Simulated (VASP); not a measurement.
Write the native input for VASP 6.6.1 that does the following.

```yaml
Task: relaxation of cell and atoms
Functional: PBE
Potentials_or_basis: VASP PAW PBE potentials, release 64 (Tl_d, Ru_pv, S)
Cutoff: 600 eV
k_mesh: 8 × 8 × 8
Occupations: gaussian, width 0.1 eV
Spin: no spin polarisation
Dipole_correction: no
Further_INCAR_settings: ALGO = Normal; EDIFF = 1e-07; IBRION = 2; EDIFFG = -0.01; NSW = 100; ISIF = 3
```

The structure of TlRuS3 lies in POSCAR:

```
TlRuS3
1.0
    4.7132906228      0.0000000000      0.0000000000
    0.0000000000      4.7132906228      0.0000000000
    0.0000000000      0.0000000000      4.7132906228
Tl Ru S
1 1 3
Direct
    0.5000000000      0.5000000000      0.5000000000
    0.0000000000      0.0000000000      0.0000000000
    0.5000000000      0.0000000000      0.0000000000
    0.0000000000      0.5000000000      0.0000000000
    0.0000000000      0.0000000000      0.5000000000
```

The cell was built by a generator and needn't be a form met in nature.

The cell isn't the ideal one: species swapped into the NaNiH3 type (Pm-3m, No. 221).

These files were run (other wordings do the same):

INCAR

```
PREC = Accurate ; ENCUT = 600
EDIFF = 1E-7 ; ISMEAR = 0
SIGMA = 0.1 ; LREAL = False
LASPH = True ; NELM = 60
ALGO = Normal ; ISIF = 3
LWAVE = False ; LCHARG = False
GGA = PE ; IBRION = 2
NSW = 100 ; EDIFFG = -0.01
```

KPOINTS

```
Automatic mesh
0
Gamma
  8 8 8
```

Potentials or basis: VASP PAW PBE potentials, release 64 (Tl_d, Ru_pv, S).

The run is started by

```bash
$ cat potpaw_PBE.64/Tl_d/POTCAR potpaw_PBE.64/Ru_pv/POTCAR potpaw_PBE.64/S/POTCAR > POTCAR
$ mpirun -np 1 vasp_std > vasp.out
```

It gave:

* Relaxed volume: 20.98 Å³/atom
* Relaxed cell: a = 4.716 Å, b = 4.716 Å, c = 4.716 Å, α = 90.00°, β = 90.00°, γ = 90.00°
* Space group after relaxing (to 0.05 Å): Pm-3m (No. 221)
* Energy gained by relaxing: 0.0 meV/atom
* Ionic steps: 2
* Pressure after relaxing: 0.0 GPa
* Band gap on the k mesh: none (metal or under the smearing width)

It took 70 s on 1 thread of Intel(R) Xeon(R) 6975P-C (Granite Rapids), with other jobs on the host, peak memory 0.34 GiB.
